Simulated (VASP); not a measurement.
Write the native input for VASP 6.6.1 that does the following.

```yaml
Task: single point
Functional: PBE
Potentials_or_basis: VASP PAW PBE potentials, release 64 (Rh_pv, P, O, H)
Cutoff: 520 eV
k_mesh: 4 × 6 × 3
Occupations: fermi-dirac, width 0.1 eV
Spin: no spin polarisation
Dipole_correction: no
Further_INCAR_settings: ALGO = Fast; EDIFF = 1e-07; NBANDS = 46
```

The structure of PH2RhO2 lies in POSCAR:

```
PH2RhO2
1.0
    5.5057000000      0.1472480000      0.0300490000
    0.0851650000      3.2265150000     -0.0308110000
   -1.6067730000     -0.0980500000      5.5877690000
Rh P O H
2 2 4 4
Direct
    0.2876340000      0.2508240000      0.1145440000
    0.7153530000      0.7531040000      0.8877150000
    0.2277460000      0.7449360000      0.4199000000
    0.7742280000      0.2464790000      0.5690900000
    0.1085030000      0.7512780000      0.9113530000
    0.8969170000      0.2519720000      0.0980880000
    0.5466670000      0.7443690000      0.1645840000
    0.4513890000      0.2391480000      0.8414910000
    0.1323840000      0.7597010000      0.7705770000
    0.8699620000      0.2460730000      0.2365850000
    0.6501220000      0.7508100000      0.3010470000
    0.3411310000      0.2495920000      0.7009270000
```

The cell was built by a generator and needn't be a form met in nature.

One way to write it, as run:

INCAR

```
SYSTEM = PH2RhO2
ALGO = Fast
EDIFF = 1E-7
ENCUT = 520
GGA = PE
ISIF = 2
ISMEAR = -1
LASPH = .True.
LCHARG = .False.
LREAL = .False.
LWAVE = .False.
NBANDS = 46
NELM = 100
PREC = Accurate
SIGMA = 0.1
```

KPOINTS

```
k-points
0
Gamma
  4 6 3
  0 0 0
```

Potentials or basis: VASP PAW PBE potentials, release 64 (Rh_pv, P, O, H).

Launch:

```bash
$ cat potpaw_PBE.64/Rh_pv/POTCAR potpaw_PBE.64/P/POTCAR potpaw_PBE.64/O/POTCAR potpaw_PBE.64/H/POTCAR > POTCAR
$ mpirun -np 1 vasp_std > vasp.out
```

Results of the run:

| Property | Result |
| --- | --- |
| Pressure | 45.6 GPa |
| Largest force | 11.245 eV/Å |
| Band gap on the k mesh | none (metal or under the smearing width) |

Caveat: the k mesh is coarse (spacing up to 0.37 Å⁻¹), so the values aren't converged; the pressure on the cell as given is tens of GPa; forces of over 1 eV/Å show positions far from the minimum, so gaps and moduli don't describe the material at rest.

It took 2.9 min on 1 thread of Intel(R) Xeon(R) Platinum 8488C (Sapphire Rapids) (shared host), peak memory 0.3 GiB.
